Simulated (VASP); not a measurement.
Method: PBE GGA, VASP's PBE PAW potentials (set 64) (plane waves; VASP).

A VASP calculation is set up with these files.

**KPOINTS**
```
Automatic
0
Gamma
4 4 4
0 0 0
```

File POSCAR:
```
PtAs2
6.0577990
  0.9999999183   0.0000000000   0.0000000000
  0.0000000000   0.9999999183   0.0000000000
  0.0000000000   0.0000000000   0.9999999183
As Pt
8 4
Cartesian
  0.6166694346   0.8833304428   0.1166694755
  0.1166694755   0.6166694346   0.8833304428
  0.6166694346   0.6166694346   0.6166694346
  0.3833304837   0.3833304837   0.3833304837
  0.8833304428   0.1166694755   0.6166694346
  0.8833304428   0.3833304837   0.1166694755
  0.1166694755   0.8833304428   0.3833304837
  0.3833304837   0.1166694755   0.8833304428
  0.0000000000   0.4999999591   0.4999999591
  0.4999999591   0.0000000000   0.4999999591
  0.0000000000   0.0000000000   0.0000000000
  0.4999999591   0.4999999591   0.0000000000
```

INCAR:
```
SYSTEM  =  PtAs2
PREC  =  Accurate; ENCUT  =  400; LREAL  =  .FALSE.
LASPH  =  .TRUE.
EDIFF  =  1E-7; NELM  =  100; ALGO  =  Normal
LMAXMIX  =  6
ISMEAR  =  -5
GGA  =  PE
ISIF  =  2
LWAVE  =  .FALSE.; LCHARG  =  .TRUE.; LORBIT  =  11
NEDOS  =  601
```

POTCAR, in this order: As Pt (PBE.64 set). Program: vasp_std.

The run wrote:

**OSZICAR**
```
       N       E                     dE             d eps       ncg     rms          rms(c)
DAV:   1     0.359633647454E+03    0.35963E+03   -0.30684E+04  1064   0.120E+03
DAV:   2    -0.469994522448E+02   -0.40663E+03   -0.38957E+03  1240   0.241E+02
DAV:   3    -0.706734152023E+02   -0.23674E+02   -0.23227E+02  1304   0.543E+01
DAV:   4    -0.711425430811E+02   -0.46913E+00   -0.46586E+00  1272   0.788E+00
DAV:   5    -0.711557915630E+02   -0.13248E-01   -0.13240E-01  1296   0.121E+00    0.209E+01
DAV:   6    -0.686596616060E+02    0.24961E+01   -0.21917E+01  1208   0.250E+01    0.918E+00
DAV:   7    -0.681129749338E+02    0.54669E+00   -0.34592E+00  1152   0.105E+01    0.501E+00
DAV:   8    -0.680419973381E+02    0.70978E-01   -0.37340E-01  1224   0.221E+00    0.126E+00
DAV:   9    -0.680204801656E+02    0.21517E-01   -0.70394E-02  1200   0.155E+00    0.339E-01
DAV:  10    -0.680212897477E+02   -0.80958E-03   -0.69455E-03  1208   0.331E-01    0.101E-01
DAV:  11    -0.680213340403E+02   -0.44293E-04   -0.76294E-04  1304   0.130E-01    0.266E-02
DAV:  12    -0.680213170800E+02    0.16960E-04   -0.12086E-04  1192   0.587E-02    0.676E-03
DAV:  13    -0.680213178521E+02   -0.77212E-06   -0.12720E-05  1200   0.126E-02    0.255E-03
DAV:  14    -0.680213175938E+02    0.25827E-06   -0.92349E-07  1216   0.481E-03    0.104E-03
DAV:  15    -0.680213179764E+02   -0.38260E-06   -0.77887E-08   696   0.139E-03    0.173E-04
DAV:  16    -0.680213179793E+02   -0.29104E-08   -0.91639E-09   672   0.421E-04
   1 F= -.68021318E+02 E0= -.68021318E+02  d E =0.000000E+00
```

### OUTCAR
```
------------------------ aborting loop because EDIFF is reached ----------------------------------------
  FORCE on cell =-STRESS in cart. coord.  units (eV):
  Direction    XX          YY          ZZ          XY          YZ          ZX
  --------------------------------------------------------------------------------------
  Total        0.0064959      0.0064959      0.0064959      0.0000000      0.0000000      0.0000000
  in kB        0.0468174      0.0468174      0.0468174      0.0000000      0.0000000      0.0000000
  external PRESSURE =       0.0468174 kB  Pullay stress =       0.0000000 kB
  volume of cell :      222.30
      direct lattice vectors                 reciprocal lattice vectors
     6.057798505  0.000000000  0.000000000     0.165076471  0.000000000  0.000000000
     0.000000000  6.057798505  0.000000000     0.000000000  0.165076471  0.000000000
     0.000000000  0.000000000  6.057798505     0.000000000  0.000000000  0.165076471
  FREE ENERGIE OF THE ION-ELECTRON SYSTEM (eV)
  ---------------------------------------------------
  free  energy   TOTEN  =       -68.0213179793 eV

  energy  without entropy=      -68.0213179793  energy(sigma->0) =      -68.02131798

 total charge

# of ion       s       p       d       tot
------------------------------------------
    1        1.235   1.429   0.071   2.735
    2        1.235   1.429   0.071   2.735
    3        1.235   1.429   0.071   2.735
    4        1.235   1.429   0.071   2.735
    5        1.235   1.429   0.071   2.735
    6        1.235   1.429   0.071   2.735
    7        1.235   1.429   0.071   2.735
    8        1.235   1.429   0.071   2.735
    9        0.697   0.742   8.011   9.449
   10        0.697   0.742   8.011   9.449
   11        0.697   0.742   8.011   9.449
   12        0.697   0.742   8.011   9.449
--------------------------------------------------
tot         12.662  14.402  32.614  59.678
```
(Selected blocks of OUTCAR.)

The compound is PtAs2 in the pyrite structure. It was relaxed first.
